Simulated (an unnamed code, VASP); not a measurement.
**Mo (zigzag Mo chain) in two plane-wave programs**

Wanted: the spread between two codes on one cell, functional and k mesh. Of the first pair: The structure shown is the start of the unnamed-code relaxation below; VASP solves that cell, so the two are compared at the walk's first step.

Main program and level: unnamed code; plane waves, with VASP 6.6.1 beside it; r2SCAN.

## (1) Starting point

The cell holds 2 atoms: 2 Mo. Its edges and angles: a = 9.000 Å, b = 7.500 Å, c = 5.167 Å, α = 90.0°, β = 90.0°, γ = 90.0°. Vacuum lies along a and b. The structure's axis is c.

## (2) the unnamed code: relaxation, r2SCAN

The unnamed code runs on its default PAW (the set named soft_2) files.

The two programs are compared at the cell with which this relaxation starts, whose forces are those of its first step.

File input.yaml:

```yaml
crystal:
  lattice:
    - [9.0, 0.0, 0.0]
    - [0.0, 7.5, 0.0]
    - [0.0, 0.0, 5.1670093134]
  atoms:
    - { symbol: Mo, position: [0.423684789, 0.5, 0.0], spin: 3.0 }
    - { symbol: Mo, position: [0.576315211, 0.5, 0.5], spin: -3.0 }
magnetization:
  spin_polarized: true
kpoints:
  mp_grid: { grid: [1, 1, 16] }
scf:
  occupations: { method: fermi_dirac, width: 0.05 }
hamiltonian:
  xc: r2scan
relax:
  cell: { fix: [a, b, alpha, beta, gamma] }
  max_steps: 60
```

Started as:

```console
> dft run input.yaml --threads 4 --pin off --max-ram 8192MiB --backend cpu --events-out ev --progress --plain --runs-dir out
```

Numbers of over 12 decimals in the logs are rounded to 6 here.

Output:

```text
Engine: dft, aarch64-unknown-linux-gnu
Pseudopotentials: kind: paw
Pseudopotential: Mo, paw, valence charge 14, recommended cutoff 500 eV (meta_gga), Mo.paw
Functional definition: r2SCAN
  parameter k0 = 0.174
  parameter k1 = 0.065
  parameter a1 = 4.9479
  exchange = r2scan_x(k0 = k0, k1 = k1, a1 = a1)
  correlation = r2scan_c
Crystal: 2 atoms, lattice volume = 348.773 Å³
Basis set: ecut = 500 eV, 8885 PW (Γ), exchange–correlation on 288×240×160 points (64 copies of the dense FFT grid, shifted against one another)
Bands: 21, of which v1, the nominal top of the filled ones, is band 14 counted from 1 (13 counted from 0)
Symmetry: 4 space group operations
Space group: Pmm2 (ITA 25), of the structure as read, at distance tolerance 7.0e-5 Å
Magnetic group: BNS 51.293 (UNI 391), of the structure as read, at distance tolerance 7.0e-5 Å
k-points: 9 of 16
Non-local potential: Mo, projectors of the file, l = 0: 3, l = 1: 2, l = 2: 2, l = 3: 1
PAW form: soft (Blöchl's): semilocal exchange-correlation on the pseudo side does not see the compensation charge
PAW frozen core: Mo, regenerated for the run's functional (the file was generated under x = pbe(κ = 0.804, μ = 0.219515), c = pbe(β = 0.066725))
PAW one-centre angular grid: Mo, 590 points (default); XC on 160 Gauss nodes
Initial density: superposition of atomic densities (neutral atoms: chi_scale 0, normalization atom)
Starting moments: Σ|m| = 6 μB on 2 of 2 sites
Starting magnetic order: antiferromagnet; an inversion exchanges its spin sublattices: spin-degenerate at every k-point
Initial wavefunctions: pseudopotential atomic-orbital guess
Functional: x = r2scan, c = r2scan; τ floored in thin density (d = 2e-4 eV/Å³)
SCF iter   1: F=—  HF=-9924.559967 eV  |F-HF|=—  |Δ(HF+E_count)|=         —  Δρ=1.23e-2 (↑1.23e-2 ↓1.23e-2)  dr2=1.62e0  dr2_τ=3.34e-2  dr2_m=3.07e-1  M=-0.000 μB ∫|m|=7.435 μB  β_m=0.30  ethr=3.10e-3  ⟨swp⟩=6.2  Hψ=1853  notcnv=0
Mixer restart at iter 1: flushing history
preconditioner: auto → Resta (q_TF=auto, 1.792 Å⁻¹)  ε∞=7.7  [insulator: Δε(μ)=0.665 eV  Ē_g=2.656 eV  σ=0.050 eV  W_gap=1.00  n_scr=34 (ndim 8)  ℏωp=6.9 eV  f_vac=0.621  D(μ)=0.02/eV (n_scr^D=0)  ε∞_Penn≈7.7  vacuum switching on, ρ_ref=5.1e-4 e/Å³]
spin=Collinear: Resta preconditioning applied to the charge; magnetization (m = ρ↑ − ρ↓) channel mixes plain (no charge-response kernel on spin).
SCF iter   2: F=—  HF=-9924.684370 eV  |F-HF|=—  |Δ(HF+E_count)|=   1.24e-1  Δρ=1.03e-2 (↑1.03e-2 ↓1.03e-2)  dr2=8.15e-1  dr2_τ=6.26e-3  dr2_m=2.62e-1  M=-0.000 μB ∫|m|=7.820 μB  β_m=0.30  ethr=3.10e-3  ⟨swp⟩=2.0  Hψ=644  notcnv=0  κ⁻¹=1.0e0(r=1)
SCF iter   3: F=—  HF=-9925.637134 eV  |F-HF|=—  |Δ(HF+E_count)|=   9.53e-1  Δρ=6.71e-3 (↑6.71e-3 ↓6.71e-3)  dr2=1.79e-1  dr2_τ=3.12e-3  dr2_m=1.31e-1  M=-0.000 μB ∫|m|=8.573 μB  β_m=0.30  ethr=2.91e-3  ⟨swp⟩=2.1  Hψ=616  notcnv=0  κ⁻¹=4.7e-2(r=2)
SCF iter   4: F=—  HF=-9926.201938 eV  |F-HF|=—  |Δ(HF+E_count)|=         —  Δρ=5.69e-3 (↑5.69e-3 ↓5.69e-3)  dr2=8.03e-2  dr2_τ=2.40e-3  dr2_m=9.62e-2  M=-0.000 μB ∫|m|=9.104 μB  β_m=0.30  ethr=6.39e-4  ⟨swp⟩=3.1  Hψ=763  notcnv=0  defer=20
Mixer restart at iter 4: flushing history
SCF iter   5: F=—  HF=-9926.211701 eV  |F-HF|=—  |Δ(HF+E_count)|=   9.76e-3  Δρ=4.08e-3 (↑4.08e-3 ↓4.08e-3)  dr2=4.79e-2  dr2_τ=5.42e-4  dr2_m=4.94e-2  M=-0.000 μB ∫|m|=9.145 μB  β_m=0.30  ethr=2.87e-4  ⟨swp⟩=2.2  Hψ=536  notcnv=0  defer=20  κ⁻¹=1.0e0(r=1)
SCF iter   6: F=—  HF=-9926.251097 eV  |F-HF|=—  |Δ(HF+E_count)|=   3.94e-2  Δρ=8.53e-4 (↑8.53e-4 ↓8.53e-4)  dr2=9.38e-3  dr2_τ=8.05e-5  dr2_m=1.44e-3  M=0.000 μB ∫|m|=9.258 μB  β_m=0.30  ethr=1.71e-4  ⟨swp⟩=3.1  Hψ=812  notcnv=0  defer=20  κ⁻¹=1.8e-2(r=2)
SCF iter   7: F=—  HF=-9926.256558 eV  |F-HF|=—  |Δ(HF+E_count)|=   5.46e-3  Δρ=6.07e-4 (↑6.07e-4 ↓6.07e-4)  dr2=5.79e-3  dr2_τ=4.31e-5  dr2_m=6.65e-4  M=0.000 μB ∫|m|=9.284 μB  β_m=0.30  ethr=3.35e-5  ⟨swp⟩=2.0  Hψ=592  notcnv=0  defer=20  κ⁻¹=5.3e-3(r=3)
SCF iter   8: F=—  HF=-9926.265530 eV  |F-HF|=—  |Δ(HF+E_count)|=   8.97e-3  Δρ=3.01e-4 (↑3.01e-4 ↓3.00e-4)  dr2=1.04e-3  dr2_τ=9.08e-6  dr2_m=1.68e-4  M=-0.000 μB ∫|m|=9.339 μB  β_m=0.30  ethr=2.07e-5  ⟨swp⟩=2.9  Hψ=710  notcnv=0  defer=20  κ⁻¹=2.4e-4(r=4)
[...]
the starting moments were not kept: the SCF closed with an absolute magnetisation of 8.2e-4 μB, where they sum to 6 μB in size (2 sites). That is at most 0.1 of that sum. Measured as dr2_m measures the in/out step, that magnetisation stands 7.2e-8 eV from none, at or under the dr2_threshold of 9.6e-8 eV: it is no larger than a step whose dr2_m would equal this threshold.
SCF 15 converged in 14 iterations: F = -9928.806126 eV  dr2 = 4.06e-12
relax step  15: F+E_penalty+E_count = -9928.80612563 eV  Δ(F+E_penalty+E_count) = -2.807e-5 eV  max|allowed force component| = 2.035e-3 eV/Å  Δτ_max = 0.0007 Å  P = -0.181 GPa  Ω = 208.736 Å³  energy of the carried Pulay correction = +7.920e-3 eV  fix = [a, b, alpha, beta, gamma]  reactions: a -0.151, b -0.392 GPa  (14 SCF iters, dr2 threshold 9.61e-8 eV, accepted)
[...]
SCF iter   5: F=—  HF=-9928.803805 eV  |F-HF|=—  |Δ(HF+E_count)|=   1.51e-7  Δρ=2.83e-6 (↑2.83e-6 ↓2.83e-6)  dr2=3.90e-8  dr2_τ=1.70e-9  dr2_m=5.00e-11  M=-0.000 μB ∫|m|=0.001 μB  β_m=0.30  ethr=2.91e-10  ⟨swp⟩=2.1  Hψ=604  notcnv=0  κ⁻¹=2.3e-4(r=4)
SCF iter   6: F=—  HF=-9928.803805 eV  |F-HF|=—  |Δ(HF+E_count)|=   7.37e-8  Δρ=7.43e-7 (↑7.43e-7 ↓7.41e-7)  dr2=3.53e-9  dr2_τ=4.27e-11  dr2_m=5.07e-11  M=0.000 μB ∫|m|=0.001 μB  β_m=0.30  ethr=1.39e-10  ⟨swp⟩=3.0  Hψ=664  notcnv=0  κ⁻¹=2.6e-6(r=5)
SCF iter   7: F=—  HF=-9928.803805 eV  |F-HF|=—  |Δ(HF+E_count)|=  1.09e-10  Δρ=3.80e-7 (↑3.78e-7 ↓3.80e-7)  dr2=4.45e-10  dr2_τ=4.21e-11  dr2_m=5.33e-11  M=-0.000 μB ∫|m|=0.001 μB  β_m=0.30  ethr=1.26e-11  ⟨swp⟩=2.0  Hψ=486  notcnv=0  κ⁻¹=1.0e-6(r=6)
SCF iter   8: F=—  HF=-9928.803805 eV  |F-HF|=—  |Δ(HF+E_count)|=   3.73e-9  Δρ=2.75e-7 (↑2.72e-7 ↓2.75e-7)  dr2=2.01e-10  dr2_τ=6.92e-12  dr2_m=5.30e-11  M=-0.000 μB ∫|m|=0.001 μB  β_m=0.30  ethr=1.59e-12  ⟨swp⟩=2.6  Hψ=504  notcnv=0  κ⁻¹=6.9e-7(r=7)
SCF iter   9: F=—  HF=-9928.803805 eV  |F-HF|=—  |Δ(HF+E_count)|=  4.95e-10  Δρ=1.79e-7 (↑1.78e-7 ↓1.79e-7)  dr2=3.64e-11  dr2_τ=1.34e-12  dr2_m=5.10e-11  M=-0.000 μB ∫|m|=0.001 μB  β_m=0.30  ethr=1.00e-12  ⟨swp⟩=2.0  Hψ=470  notcnv=0  κ⁻¹=2.6e-7(r=8)
SCF iter  10: F=—  HF=-9928.803805 eV  |F-HF|=—  |Δ(HF+E_count)|=  1.62e-10  Δρ=1.65e-7 (↑1.65e-7 ↓1.65e-7)  dr2=1.02e-11  dr2_τ=7.79e-13  dr2_m=4.89e-11  M=-0.000 μB ∫|m|=0.001 μB  β_m=0.30  ethr=1.00e-12  ⟨swp⟩=1.2  Hψ=382  notcnv=0  κ⁻¹=2.8e-7(r=8)
SCF iter  11: F=—  HF=-9928.803805 eV  |F-HF|=—  |Δ(HF+E_count)|=  1.62e-10  Δρ=1.54e-7 (↑1.54e-7 ↓1.54e-7)  dr2=4.21e-13  dr2_τ=5.53e-13  dr2_m=4.51e-11  M=-0.000 μB ∫|m|=0.001 μB  β_m=0.30  ethr=1.00e-12  ⟨swp⟩=2.0  Hψ=458  notcnv=0  κ⁻¹=1.9e-8(r=8)
SCF iter  12: F=—  HF=-9928.803805 eV  |F-HF|=—  |Δ(HF+E_count)|=  6.37e-11  Δρ=1.50e-7 (↑1.50e-7 ↓1.50e-7)  dr2=3.64e-13  dr2_τ=4.90e-13  dr2_m=4.30e-11  M=-0.000 μB ∫|m|=0.001 μB  β_m=0.30  ethr=1.00e-12  ⟨swp⟩=1.0  Hψ=378  notcnv=0  κ⁻¹=1.9e-6(r=8)
SCF iter  13: F=—  HF=-9928.803805 eV  |F-HF|=—  |Δ(HF+E_count)|=  4.57e-10  Δρ=1.25e-7 (↑1.25e-7 ↓1.23e-7)  dr2=4.59e-12  dr2_τ=5.14e-13  dr2_m=2.79e-11  M=0.000 μB ∫|m|=0.001 μB  β_m=0.30  ethr=1.00e-12  ⟨swp⟩=2.0  Hψ=638  notcnv=0  κ⁻¹=3.8e-7(r=8)
SCF iter  14: F=-9928.803805 eV  HF=-9928.803805 eV  |F-HF|=2.36e-11  |Δ(HF+E_count)|=  1.29e-10  Δρ=8.28e-8 (↑8.28e-8 ↓7.36e-8)  dr2=5.71e-12  dr2_τ=2.37e-13  dr2_m=9.71e-12  M=0.000 μB ∫|m|=0.000 μB  ethr=1.00e-12  ⟨swp⟩=4.8  Hψ=1638  notcnv=0
the starting moments were not kept: the SCF closed with an absolute magnetisation of 4.7e-4 μB, where they sum to 6 μB in size (2 sites). That is at most 0.1 of that sum.
SCF 16 converged in 14 iterations: F = -9928.803805 eV  dr2 = 5.71e-12
relax step  16: F+E_penalty+E_count = -9928.80380550 eV  Δ(F+E_penalty+E_count) = +2.320e-3 eV  max|allowed force component| = 2.296e-3 eV/Å  Δτ_max = 0.0000 Å  P = -0.187 GPa  Ω = 208.736 Å³  fix = [a, b, alpha, beta, gamma]  reactions: a -0.156, b -0.397 GPa  stress off target by 9.08e-3 GPa on what of the cell is left free  SCF on the basis re-selected at this cell (its energy is not comparable with the rows above)  (14 SCF iters)
basis re-selected at this cell: Δ(F+E_penalty+E_count) = +2.320e-3 eV, ΔP = -0.007 GPa vs the last step (what re-selecting the basis moved, of the pressure what is left beyond the Pulay correction that the steps carried, after the strain that the cell walked since its last selection, with what the two solves' SCF thresholds leave and, on support functions, any second-order correction that the steps lacked; it is no measure of the basis error at this ecutwfc). The dense FFT grid was sized anew with the basis: this SCF ran on 72×60×24 points, the steps before it on 72×60×40, so part of this shift can come from that change (see relax.cell in the input reference). [rest of the remark cut]
SCF converged after 14 iterations
Stability not checked: this state was not tested for a lower state beside it, because the mixer in use, unlike msr1, does not test its closes by its own steps (another_mixer; see scf.mixing.algorithm and scf.lower_state_search)
Magnetization: 0.0000 μB (14.0000 up, 14.0000 down)
Absolute magnetization: 0.0005 μB (∫|ρ↑−ρ↓|, with the PAW one-centre terms)
Spin contamination: 0.0000 ħ² per cell (⟨S²⟩ above its minimum at these occupations)
Per-site moments (μB) at R_I (Å): [(0.000121768, 0.905774), (-0.000121769, 0.905774)]
Free energy (F): -9928.803805 eV
Harris-Foulkes:  -9928.803805 eV  (|F-HF|=2.36e-11)
Internal energy: -9928.798075 eV  (E = F + TS)
E sigma→0 (E₀):  -9928.800940 eV
Entropy (-TS):   -0.005731 eV (-2.865 meV/atom)
Fermi energy:    0.488930 eV
--- Per-component energies (eV) ---
  E_band       = -702.464482
  E_kinetic    = 883.473506
  E_local      = -7199.804046  (includes V_loc(G=0)·N_el)
  E_nonlocal   = 296.044908
  E_hartree    = 3041.922905
  E_xc         = -351.204121
  E_vxc        = -505.407925  (∫ρ·V_xc dr)
  E_paw        = -6438.717031  (= ΣΔE_a)
  E_vpaw       = -295.296298  (= ΣTr[D̂ρ^β])
  E_aug_tail   = 0.000007  (compensation charges beyond the density's cutoff)
  E_vtau       = 34.679457  (kinetic-family band-sum trace: ∫τ·v_τ [+ j·A + Jᵃ·Aᵃ] dr)
  E_ewald      = -160.071797
  E_core_change = -0.442407  (= ΣΔE_core)
  E_smearing   = -0.005731  (= −TS)
  E_closure    = -0.000000  (closes the sum)
  Σ components = -9928.803805   (vs F -9928.803805, Δ=0.00e0)
--- Forces (eV/Å), atoms counted from 1 ---
  atom   1  Mo     0.00229697    -0.00000000     0.00000000
  atom   2  Mo    -0.00229567     0.00000000    -0.00000000
  max |Σ_I F_I| component: 1.30e-6 eV/Å
--- Stress (GPa, compression-positive) ---
       -0.156236       0.000000      -0.000000
        0.000000      -0.396612      -0.000000
       -0.000000      -0.000000      -0.009084
  P = ⅓ Tr σ = -0.1873 GPa (-1.873 kbar)
--- Relaxed structure (15 steps of the walk, 13 accepted, 1 SCFs on fresh bases) ---
  F+E_penalty+E_count = -9928.80380550 eV   max|allowed force component| = 2.296e-3 eV/Å   (the final SCF, on the basis selected at the relaxed cell)
  cell:  # Å, volume = 208.7365 Å³
    - [9.0, 0, 0]
    - [0, 7.5, 0]
    - [0, 0, 3.092392]
  atoms:
    - { symbol: Mo, position: [0.413382, 0.5, 0] }
    - { symbol: Mo, position: [0.586618, 0.5, 0.5] }
```

Wall time 8.5 min (4 threads of Arm Neoverse V1, shared host).

(Continued in part 2 of 2.)

[Lines on the potential files, build, host, timing and source positions are cut from VASP's logs without a mark.]

[Logs are printed without paths, hosts, clocks, repeated set-up lines and the standing remarks that a program may print on its own settings, such as how far it seeks lower states.]

[Hosts, paths, dates, database ids (printed as entryN), source tags and the programs' standing remarks are cut or masked in the printed files.]

[VASP runs that did not converge can be left out without a line of their own.]
